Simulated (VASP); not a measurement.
OSZICAR of a VASP run on MnF$_{2}$ (atoms displaced from the space group 136 structure):

File OSZICAR:
```
       N       E                     dE             d eps       ncg     rms          rms(c)
DAV:   1     0.624542124353E+03    0.62454E+03   -0.26866E+04  3328   0.147E+03
DAV:   2     0.158133604784E+02   -0.60873E+03   -0.57330E+03  3552   0.458E+02
DAV:   3    -0.406312524679E+02   -0.56445E+02   -0.55762E+02  3568   0.154E+02
DAV:   4    -0.415660710755E+02   -0.93482E+00   -0.93146E+00  3600   0.218E+01
DAV:   5    -0.415775921389E+02   -0.11521E-01   -0.11520E-01  3532   0.251E+00    0.265E+01
DAV:   6    -0.385737631206E+02    0.30038E+01   -0.17419E+01  3924   0.333E+01    0.191E+01
DAV:   7    -0.386506863610E+02   -0.76923E-01   -0.14553E+00  3384   0.101E+01    0.127E+01
DAV:   8    -0.385934934967E+02    0.57193E-01   -0.17948E-01  3532   0.373E+00    0.566E+00
DAV:   9    -0.386769802532E+02   -0.83487E-01   -0.29730E-02  3508   0.180E+00    0.985E-01
DAV:  10    -0.386771110625E+02   -0.13081E-03   -0.12779E-02  3584   0.790E-01    0.157E-01
DAV:  11    -0.386775019127E+02   -0.39085E-03   -0.69797E-04  3484   0.215E-01    0.109E-01
DAV:  12    -0.386776656779E+02   -0.16377E-03   -0.71433E-05  3484   0.623E-02    0.367E-02
DAV:  13    -0.386777318570E+02   -0.66179E-04   -0.38562E-05  3388   0.437E-02    0.282E-02
DAV:  14    -0.386777319680E+02   -0.11099E-06   -0.43506E-06  3076   0.131E-02
   1 F= -.38677732E+02 E0= -.38677550E+02  d E =-.363601E-03  mag=     9.9998
```

Problem. Which electronic solver shows in the log?

Solution. It is blocked Davidson (ALGO = Normal, or the opening steps of other solvers). The INCAR had ALGO = Normal.

Problem. How was spin treated?

Solution. Collinear spin (ISPIN = 2): the summary line carries one mag value, 10.00 μB in the cell.

Problem. Can the final energy be trusted as converged?

Solution. Self-consistency was reached. It stopped with EDIFF = 1E-6, NELM = 100 (PBE GGA, plane waves, VASP's PBE PAW potentials (set 64)).  The moments were started parallel and stayed so, while MnF2 is an antiferromagnet in its ground state; that order was not tried in this run.

The structure was generated: MnF2 was put into the rutile structure, its known type, with generated lattice constants. The cell was not relaxed at this level, atoms are displaced from their ideal sites. The k-mesh is coarse (spacing up to 0.44 per Å, 2π included), so the numbers may not be converged in it.
